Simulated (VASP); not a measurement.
Data:

```xyz
4
Lattice="1.8734 -3.2448 0.0000 1.8734 3.2448 0.0000 0.0000 0.0000 5.5828" Properties=species:S:1:pos:R:3 pbc="T T T"
Mn     0.0000     0.0000     2.7914
Mn     0.0000     0.0000     0.0000
As     1.8734     1.0816     1.3957
As     1.8734    -1.0816     4.1871
```
Starting moments (μB, in the order of the record's atoms Mn Mn As As): 3.2 3.2 -0.1 -0.1.

These are RPBE GGA, VASP's PBE PAW potentials (set 64) (plane waves; VASP 6.6.1) values and carry that method's errors. Run with 520 eV cut-off, Gaussian smearing of 0.050 eV, potentials Mn_pv As.

**Question.** Give the spin-up energies of bands 11 to 24 at the high-symmetry points, in eV from the Fermi level.

**Answer.** 
```tsv
band	Γ	M	K	A	L	H
11	-4.31	-4.20	-4.97	-3.64	-3.64	-4.75
12	-3.54	-3.84	-3.81	-3.64	-3.64	-4.75
13	-3.07	-3.62	-3.81	-3.64	-3.48	-3.59
14	-3.07	-3.34	-2.72	-3.64	-3.48	-3.59
15	-2.79	-2.51	-2.66	-2.65	-2.54	-2.63
16	-2.79	-2.30	-2.37	-2.65	-2.54	-2.63
17	-1.87	-2.25	-2.37	-2.65	-2.39	-2.23
18	-1.87	-2.24	-2.06	-2.65	-2.39	-2.23
19	-0.39	-2.15	-2.06	-0.99	-2.04	-1.62
20	0.45	-1.91	-1.71	-0.99	-2.04	-1.62
21	0.45	-1.69	-0.54	1.95	0.39	-1.58
22	1.70	-0.66	-0.54	1.95	0.39	-1.58
23	2.73	1.10	0.23	1.95	1.29	2.80
24	2.73	3.14	0.23	1.95	1.29	2.80
```

**Question.** Give the spin-down energies of bands 11 to 24 at the high-symmetry points, in eV from the Fermi level.

**Answer.** 
```
band      Γ      M      K      A      L      H
----  -----  -----  -----  -----  -----  -----
11    -2.94  -3.28  -4.23  -2.06  -2.47  -4.42
12    -1.17  -3.05  -2.95  -2.06  -2.47  -4.42
13    -0.10  -2.72  -2.95  -2.06  -2.24  -2.08
14    -0.10  -2.21  -2.60  -2.06  -2.24  -2.08
15     0.09  -1.32  -0.13   0.49   0.04   0.54
16     0.09   0.74   0.72   0.49   0.04   0.54
17     0.38   0.75   0.72   0.49   1.00   0.61
18     0.38   0.88   1.06   0.49   1.00   0.61
19     1.45   0.93   1.20   0.73   1.09   1.21
20     1.45   1.47   1.20   0.73   1.09   1.21
21     1.51   1.54   1.80   3.15   2.13   1.56
22     2.64   1.97   1.80   3.15   2.13   1.56
23     3.72   3.34   2.43   3.15   3.01   4.07
24     4.26   4.43   2.43   3.15   3.01   4.07
```

It has no gap at this level: it comes out as a metal or semimetal.

The compound is MnAs in the NiAs type structure. It was relaxed first.
